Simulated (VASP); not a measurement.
All values below come from PBEsol GGA with spin-orbit coupling, VASP's PBE PAW potentials (set 64) (plane waves; VASP 6.6.1).

The input files of a VASP run:

**POSCAR**
```
AlGaN2
3.1421650
  1.0000000462   0.0000000000   0.0000000000
  0.0000000000   1.0000000462   0.0000000000
  0.0000000000   0.0000000000   1.4069415233
Al Ga N
1 1 2
Cartesian
  0.5000000231   0.5000000231   0.7034707616
  0.0000000000   0.0000000000   0.0000000000
  0.5000000231   0.0000000000   1.0408838181
  0.0000000000   0.5000000231   0.3660577052
```

### KPOINTS
```
Automatic mesh
0
Gamma
6 6 5
0 0 0
```

**INCAR**
```
# general
SYSTEM      =  AlGaN2
PREC        =  Accurate
ENCUT       =  520
LREAL       =  F
LASPH       =  T

# electronic loop
EDIFF       =  1E-6
NELM        =  100
ALGO        =  Normal
LMAXMIX     =  4

# smearing
ISMEAR      =  0
SIGMA       =  0.05

# functional
GGA         =  PS
GGA_COMPAT  =  F

# spin
MAGMOM      =  0 0 0 0 0 0 0 0 0 0 0 0
LSORBIT     =  T

# output
LWAVE       =  F
LCHARG      =  F
```

### KPOINTS_OPT
```
k-points along high-symmetry lines
5
Line-mode
Reciprocal
  0.000000   0.000000   0.000000 ! GAMMA
  0.000000   0.500000   0.000000 ! X

  0.000000   0.500000   0.000000 ! X
  0.500000   0.500000   0.000000 ! M

  0.500000   0.500000   0.000000 ! M
  0.000000   0.000000   0.000000 ! GAMMA

  0.000000   0.000000   0.000000 ! GAMMA
  0.000000   0.000000   0.500000 ! Z

  0.000000   0.000000   0.500000 ! Z
  0.000000   0.500000   0.500000 ! R

  0.000000   0.500000   0.500000 ! R
  0.500000   0.500000   0.500000 ! A

  0.500000   0.500000   0.500000 ! A
  0.000000   0.000000   0.500000 ! Z

  0.000000   0.500000   0.000000 ! X
  0.000000   0.500000   0.500000 ! R

  0.500000   0.500000   0.000000 ! M
  0.500000   0.500000   0.500000 ! A
```

POTCAR, in this order: Al Ga_d N (PBE.64 set). Program: vasp_ncl.

### Question
Estimate the energy per atom (σ→0), band gap (over mesh and band path).

### Answer

The energy per atom (σ→0) is -7.183 eV/atom and the band gap (over mesh and band path) is 2.80 eV.

File OSZICAR:
```
...
DAV:  10    -0.287313440190E+02   -0.51838E-04   -0.88184E-03  3308   0.844E-01    0.136E-01
DAV:  11    -0.287313726835E+02   -0.28664E-04   -0.79474E-04  4910   0.386E-01    0.435E-02
DAV:  12    -0.287313903584E+02   -0.17675E-04   -0.13801E-04  3178   0.108E-01    0.179E-02
DAV:  13    -0.287313883553E+02    0.20031E-05   -0.47680E-06  3906   0.399E-02    0.102E-02
DAV:  14    -0.287313885566E+02   -0.20134E-06   -0.31767E-06  3616   0.231E-02
   1 F= -.28731389E+02 E0= -.28731389E+02  d E =-.413986E-14  mag=     0.0000     0.0000    -0.0000
       N       E                     dE             ncg
       N       E                     dE             ncg
```

The structure comes from a computed database's AlGaN2 entry (P-4m2); how it stands against other phases isn't given here. It was relaxed first.
